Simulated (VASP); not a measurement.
**Si: relaxation of cell and atoms with PBE**

Crystal: Si.

```
Si
1.0
     3.65602    0.00000    0.00000
    -1.82801    3.16621    0.00000
     0.00000    0.00000    2.26673
Si
3
Direct
  0.00000 0.00000 0.00000
  0.33333 0.66667 0.50000
  0.66667 0.33333 0.50000
```

This isn't the form of Si at room conditions, which is diamond.

```
Program                : VASP 6.6.1
Task                   : relaxation of cell and atoms
Functional             : PBE
Potentials or basis    : VASP PAW PBE potentials, release 64 (Si)
Cutoff                 : 600 eV
k mesh                 : 10 × 10 × 13
Occupations            : fermi-dirac, width 0.05 eV
Spin                   : no spin polarisation
Target pressure        : 130 GPa
Dipole correction      : no
Further INCAR settings : ALGO = Normal; EDIFF = 1e-06; IBRION = 2; EDIFFG = -0.005; NSW = 60; ISIF = 3
Target pressure        : 130 GPa
```

The relaxed volume is 9.03 Å³/atom, the relaxed cell is a = 3.723 Å, b = 3.723 Å, c = 2.257 Å, α = 90.00°, β = 90.00°, γ = 120.00° and the space group after relaxing (to 0.05 Å) is P6/mmm (No. 191). The energy change on relaxing (the enthalpy is what falls) is -247.4 meV/atom. The ionic steps are 9. The pressure after relaxing is 130.0 GPa. The band gap on the k mesh is none (metal or under the smearing width).

Step by step:
| step | energy change (eV) | largest force (eV/Å) | pressure (GPa) | volume (Å³) |
| --- | --- | --- | --- | --- |
| 1 | 0.0000 | 0.0000 | 146.56 | 26.24 |
| 2 | -2.5550 | 0.0000 | 85.95 | 29.81 |
| 3 | -0.8032 | 0.0000 | 127.84 | 27.17 |
| 4 | -0.7600 | 0.0000 | 128.81 | 27.12 |
| 5 | -0.6864 | 0.0000 | 131.43 | 27.02 |
| 6 | -0.7048 | 0.0000 | 130.84 | 27.04 |
| 7 | -0.7025 | 0.0000 | 130.92 | 27.04 |
| 8 | -0.8266 | 0.0000 | 128.12 | 27.19 |
| 9 | -0.7421 | 0.0000 | 130.02 | 27.09 |

Final structure:
```cif
data_structure
_symmetry_space_group_name_H-M 'P 1'
_symmetry_Int_Tables_number 1
_cell_length_a 3.7228
_cell_length_b 3.7228
_cell_length_c 2.2568
_cell_angle_alpha 90.000
_cell_angle_beta 90.000
_cell_angle_gamma 120.000
_cell_volume 27.09
loop_
_atom_site_label
_atom_site_type_symbol
_atom_site_fract_x
_atom_site_fract_y
_atom_site_fract_z
_atom_site_occupancy
Si1 Si 0.00000 0.00000 0.00000 1
Si2 Si 0.33333 0.66667 0.50000 1
Si3 Si 0.66667 0.33333 0.50000 1
```

Levels at points of the mesh, in eV from the Fermi level:
```csv
k point,band 3,band 4,band 5,band 6,band 7,band 8,band 9,band 10
"(0.00, 0.00, 0.00)",-6.84,-6.80,-6.80,-4.43,-4.06,7.12,7.91,15.58
"(0.50, 0.00, 0.00)",-10.00,-8.57,2.59,2.97,4.07,4.07,7.98,9.45
```

Wall time 49 s on 1 thread of Intel(R) Xeon(R) Platinum 8481C CPU @ 2.70GHz (Sapphire Rapids), with other jobs on the host, peak memory 0.16 GiB.

Caveat: the cell is relaxed towards a set pressure, so the enthalpy falls and the energy may rise.
